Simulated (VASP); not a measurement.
Method: HSE06 screened hybrid (exact exchange on a k-mesh reduced by 3x3x1) with D3 dispersion (Becke-Johnson damping), VASP's PBE PAW potentials (set 64) (plane waves; VASP).

A VASP calculation is set up with these files.

File KPOINTS:
```
Automatic
0
Gamma
  12 12 1
```

**INCAR**
```
! general
SYSTEM  =BN, 4 layers
PREC    =Normal
ENCUT   =500   ! plane-wave cut-off (eV)
LREAL   =.FALSE.   ! projection in real space or not
LASPH   =.TRUE.   ! aspherical one-centre terms
ISYM    =3
SYMPREC =1E-4

! electronic loop
EDIFF   =1E-5   ! SCF stop (eV)
NELM    =50   ! most electronic steps
NELMIN  =4
ALGO    =Normal   ! blocked Davidson

! smearing
ISMEAR  =0
SIGMA   =0.05   ! width (eV)

! functional
GGA     =PE
IVDW    =12   ! D3, Becke-Johnson
LHFCALC =.TRUE.
AEXX    =0.25
HFSCREEN=0.2
PRECFOCK=Fast

! ions
ISIF    =0

! output
LWAVE   =.FALSE.
LCHARG  =.FALSE.
LVHAR   =.TRUE.

! other
NKREDX  =3
NKREDY  =3
```

POSCAR:
```
BN, 4 layers
1
    2.5079991074     0.0000000000     0.0000000000
   -1.2539995537     2.1719913324    -0.0000000000
    0.0000000000     0.0000000000    25.9071818019
B N
4 4
Direct
  0.6666670000   0.3333330000   0.3078531270
  0.6666670000   0.3333330000   0.5640582250
  0.3333330000   0.6666670000   0.4359417750
  0.3333330000   0.6666670000   0.6921468730
  0.3333330000   0.6666670000   0.3077650054
  0.3333330000   0.6666670000   0.5640599823
  0.6666670000   0.3333330000   0.4359400177
  0.6666670000   0.3333330000   0.6922349946
```

POTCAR, in this order: B N (PBE.64 set). Program: vasp_std. Read from the step before: WAVECAR.

The run wrote:

**stdout**
```
 POSCAR found type information on POSCAR B N
 POSCAR found :  2 types and       8 ions
 Reading from existing POTCAR
 Reading from existing POTCAR

 -----------------------------------------------------------------------------
|                                                                             |
|     EEEEEEE  RRRRRR   RRRRRR   OOOOOOO  RRRRRR      ###     ###     ###     |
|     E        R     R  R     R  O     O  R     R     ###     ###     ###     |
|     E        R     R  R     R  O     O  R     R     ###     ###     ###     |
|     EEEEE    RRRRRR   RRRRRR   O     O  RRRRRR       #       #       #      |
|     E        R   R    R   R    O     O  R   R                               |
|     E        R    R   R    R   O     O  R    R      ###     ###     ###     |
|     EEEEEEE  R     R  R     R  OOOOOOO  R     R     ###     ###     ###     |
|                                                                             |
|     Unsupported xc functional, please specify VDW_S6, VDW_S8, VDW_A1        |
|     and VDW_A2 in the INCAR file.                                           |
|                                                                             |
|       ---->  I REFUSE TO CONTINUE WITH THIS SICK JOB ... BYE!!! <----       |
|                                                                             |
 -----------------------------------------------------------------------------
```

VASP stops with an error: Unsupported xc functional, please specify VDW_S6, VDW_S8, VDW_A1 and VDW_A2 in the INCAR file. ----> I REFUSE TO CONTINUE WITH THIS SICK JOB ... BYE!!! <----

Exact exchange is summed on a reduced mesh (NKRED).

The cell is a sheet with vacuum, built from BN (hex).
